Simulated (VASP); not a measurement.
Method: HSEsol screened hybrid, VASP's PBE PAW potentials (set 64) (plane waves; VASP).

VASP input:

POSCAR:
```
TlCl
1
    3.7743482287     0.0000000000     0.0000000000
    0.0000000000     3.7743482287     0.0000000000
    0.0000000000     0.0000000000     3.7743482287
Tl Cl
1 1
Direct
  0.0000000000   0.0000000000   0.0000000000
  0.5000000000   0.5000000000   0.5000000000
```

INCAR:
```
SYSTEM=TlCl
PREC=Accurate; ENCUT=520; LREAL=.FALSE.
LASPH=.TRUE.; ISYM=3
EDIFF=1E-6; NELM=60; ALGO=Normal
LMAXMIX=4
ISMEAR=0; SIGMA=0.05
GGA=PS; LHFCALC=.TRUE.; AEXX=0.25
HFSCREEN=0.2; PRECFOCK=Fast
ISIF=2
LWAVE=.FALSE.; LCHARG=.FALSE.
```

### KPOINTS
```
Automatic mesh
0
G
  6 6 6
0 0 0
```

POTCAR, in this order: Tl_d Cl (PBE.64 set). Program: vasp_std. Read from the step before: WAVECAR.

Output

**OUTCAR**
```
 ion  position               nearest neighbor table
   1  0.000  0.000  0.000-   2 3.27   2 3.27   2 3.27   2 3.27   2 3.27   2 3.27   2 3.27   2 3.27
  LATTYP: Found a simple cubic cell.
 ALAT       =     3.7743482287
 Subroutine PRICEL returns:
 Original cell was already a primitive cell.
 Subroutine GETGRP returns: Found 48 space group operations
The static configuration has the point symmetry O_h .
The dynamic configuration has the point symmetry O_h .
 Subroutine INISYM returns: Found 48 space group operations
 Subroutine IBZKPT returns following result:
 Found     20 irreducible k-points:

 Following reciprocal coordinates:
            Coordinates               Weight
  0.000000  0.000000  0.000000      1.000000
  0.166667  0.000000  0.000000      6.000000
  0.333333  0.000000  0.000000      6.000000
  0.500000  0.000000  0.000000      3.000000
  0.166667  0.166667  0.000000     12.000000
  0.333333  0.166667  0.000000     24.000000
  0.500000  0.166667  0.000000     12.000000
  0.333333  0.333333  0.000000     12.000000
  0.500000  0.333333  0.000000     12.000000
  0.500000  0.500000  0.000000      3.000000
  0.166667  0.166667  0.166667      8.000000
  0.333333  0.166667  0.166667     24.000000
  0.500000  0.166667  0.166667     12.000000
  0.333333  0.333333  0.166667     24.000000
  0.500000  0.333333  0.166667     24.000000
  0.500000  0.500000  0.166667      6.000000
  0.333333  0.333333  0.333333      8.000000
  0.500000  0.333333  0.333333     12.000000
  0.500000  0.500000  0.333333      6.000000
  0.500000  0.500000  0.500000      1.000000
 Subroutine IBZKPT_HF returns following result:
   k-points           NKPTS =     20   k-points in BZ     NKDIM =    216   number of bands    NBANDS=     14
   number of dos      NEDOS =    301   number of ions     NIONS =      2
   total plane-waves  NPLWV =  21952
   dimension x,y,z NGX =    28 NGY =   28 NGZ =   28
...
```

**OSZICAR**
```
       N       E                     dE             d eps       ncg     rms          rms(c)
DAV:   1    -0.752536970307E+01   -0.75254E+01   -0.29767E-01   560   0.452E+00    0.629E-01
DAV:   2    -0.752828569870E+01   -0.29160E-02   -0.23150E-02   578   0.889E-01    0.302E-01
DAV:   3    -0.752812861190E+01    0.15709E-03   -0.13294E-03   608   0.305E-01    0.129E-01
DAV:   4    -0.752807176909E+01    0.56843E-04   -0.10987E-04   620   0.101E-01    0.672E-02
DAV:   5    -0.752805281051E+01    0.18959E-04   -0.21917E-05   716   0.441E-02    0.395E-02
DAV:   6    -0.752804775270E+01    0.50578E-05   -0.71408E-06   620   0.221E-02    0.244E-02
DAV:   7    -0.752804618132E+01    0.15714E-05   -0.15998E-06   472   0.116E-02    0.153E-02
DAV:   8    -0.752804577144E+01    0.40987E-06   -0.58428E-07   280   0.750E-03
   1 F= -.75280458E+01 E0= -.75280458E+01  d E =-.220557E-15
```

File OUTCAR:
```
------------------------ aborting loop because EDIFF is reached ----------------------------------------
  FORCE on cell =-STRESS in cart. coord.  units (eV):
  Direction    XX          YY          ZZ          XY          YZ          ZX
  --------------------------------------------------------------------------------------
  Total        0.0631660      0.0631660      0.0631660      0.0000000      0.0000000     -0.0000000
  in kB        1.8822090      1.8822090      1.8822090      0.0000000      0.0000000     -0.0000000
  external PRESSURE =       1.8822090 kB  Pullay stress =       0.0000000 kB
  volume of cell :       53.77
      direct lattice vectors                 reciprocal lattice vectors
     3.774348229  0.000000000  0.000000000     0.264946406  0.000000000  0.000000000
     0.000000000  3.774348229  0.000000000     0.000000000  0.264946406  0.000000000
     0.000000000  0.000000000  3.774348229     0.000000000  0.000000000  0.264946406
  FREE ENERGIE OF THE ION-ELECTRON SYSTEM (eV)
  ---------------------------------------------------
  free  energy   TOTEN  =        -7.5280457714 eV

  energy  without entropy=       -7.5280457714  energy(sigma->0) =       -7.52804577

  exchange ACFDT corr.  =         0.00000000  see jH, gK, PRB 81, 115126
```
(Selected blocks of OUTCAR.)

The compound is TlCl in the CsCl type structure. This cell is one point of a volume scan, at 0.91 of the reference volume. The cell's shape comes from a PBE relaxation.
